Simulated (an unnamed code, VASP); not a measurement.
PdPt2: VASP beside the unnamed code

Contents of INCAR:

```
SYSTEM = PdPt2
PREC = Accurate
ENCUT = 600
EDIFF = 1E-7
ISMEAR = 0
SIGMA = 0.1
LREAL = .False.
LASPH = .True.
NELM = 80
ALGO = Normal
ISIF = 3
LWAVE = .False.
LCHARG = .False.
GGA = PE
IBRION = 2
NSW = 90
EDIFFG = -0.04
```

The input KPOINTS:

```
Automatic mesh
0
Gamma
  4 4 6
  0 0 0
```

The input POSCAR:

```
PdPt2
1.0
    4.0101936200      0.0000000000      0.0000000000
    0.0000000000      4.0101936200      0.0000000000
    0.0000000000      0.0000000000      3.4928008600
Pd Pt
1 2
Direct
    0.0000000000      0.0000000000      0.5000000000
    0.0000000000      0.5000000000      0.5000000000
    0.5000000000      0.0000000000      0.5000000000
```

Input for the unnamed code:

```yaml
crystal:
  lattice:
    - [4.01019362, 0.0, 0.0]
    - [0.0, 4.01019362, 0.0]
    - [0.0, 0.0, 3.49280086]
  atoms:
    - { symbol: Pd, position: [0.0, 0.0, 0.5] }
    - { symbol: Pt, position: [0.0, 0.5, 0.5] }
    - { symbol: Pt, position: [0.5, 0.0, 0.5] }
basis:
  ecutwfc: 420
kpoints:
  mp_grid: { grid: [4, 4, 6] }
hamiltonian:
  xc: pbe
scf:
  occupations: { method: gaussian, width: 0.1 }
  lower_state_search: "off"
output:
  forces: true
  stress: true
  eigenvalues: true
relax:
  adjacent_minimum: "off"
  f_tol: 0.04
  max_steps: 70
  cell: { stress_tol: 0.4 }
```

Alike in both runs: task relaxation of cell and atoms; functional PBE; k mesh 4 × 4 × 6; occupations gaussian, width 0.1 eV; no spin polarisation.

```csv
,VASP,unnamed code
version,VASP 6.6.1,unnamed code
potentials or method,"VASP PAW PBE potentials, release 64 (Pd, Pt)","scalar-relativistic, plane waves, PAW"
plane-wave cutoff (eV),600,420
valence electrons in the cell,30,54
```

|  | VASP | unnamed code | unnamed code less VASP |
| --- | --- | --- | --- |
| gap on the k mesh at the Fermi level, each at its own relaxed structure (eV) | none | none | - |
| relaxed volume (Å³/atom) | 22.26 | 22.39 | +0.129 |
| relaxed cell length with the largest relative difference (Å) | 5.150 | 5.163 | +0.0129 |
| energy change over the relaxation (meV/atom) | -3905 | -4154 | -249.2 |

A gap of «none» marks a metal or a gap that the smearing closes. The two sets of potentials don't hold the same shells in valence.

Caveats: the k mesh is coarse (spacing up to 0.39 Å⁻¹), so the values aren't converged; the volume moved by over 15 % (VASP). The runs have no spin-orbit coupling, so splittings on Pt are missing.

Cost of the runs:

|  | VASP | unnamed code |
| --- | --- | --- |
| wall time | not given | 125 s |
| run on | 1 core | 1 thread |
| processor | Intel Xeon Platinum 8488C (Sapphire Rapids) | AMD EPYC (Zen 3) |
| launch command | `mpirun -np 1 vasp_std > vasp.out` | `dft run input.yaml --threads 1 --pin off --max-ram 2560MiB --backend cpu --events-out ev --progress --plain --runs-dir out` |

Each run was timed once on a shared host, so it is rough. The unnamed code's time covers its whole relaxation, of 17 steps. The unnamed code was a development build. These times show the scale of the cost.
